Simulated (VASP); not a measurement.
Data:

```xyz
3
Lattice="0.0000 3.1608 3.1608 3.1608 0.0000 3.1608 3.1608 3.1608 0.0000" Properties=species:S:1:pos:R:3 pbc="T T T"
Mg     1.5804     1.5804     1.4804
Mg     4.7412     4.7412     4.7412
Si     0.0000     0.0000     0.0000
```

The numbers are results of PBEsol GGA, VASP's PBE PAW potentials (set 64) (plane waves; VASP), not measurements. Settings: 480 eV cut-off, 6×6×6 Γ-centred mesh, Gaussian smearing of 0.050 eV, potentials Mg Si.

Task: Which forces act on the atoms, in eV/Å?

Result: 
```json
[
 {"atom": "Mg1", "Fx": "0.000", "Fy": "0.000", "Fz": "0.430"},
 {"atom": "Mg2", "Fx": "0.000", "Fy": "0.000", "Fz": "-0.170"},
 {"atom": "Si3", "Fx": "0.000", "Fy": "0.000", "Fz": "-0.261"}
]
```

Task: Give the stress tensor in GPa (positive for a compressed cell).

Result: 
```
0.12  0.51  0.00
0.51  0.12  0.00
0.00  0.00  0.29
```
The pressure is its mean diagonal, 0.18 GPa.

The compound is Mg2Si in the antifluorite structure. This cell was strained or had an atom moved on purpose.
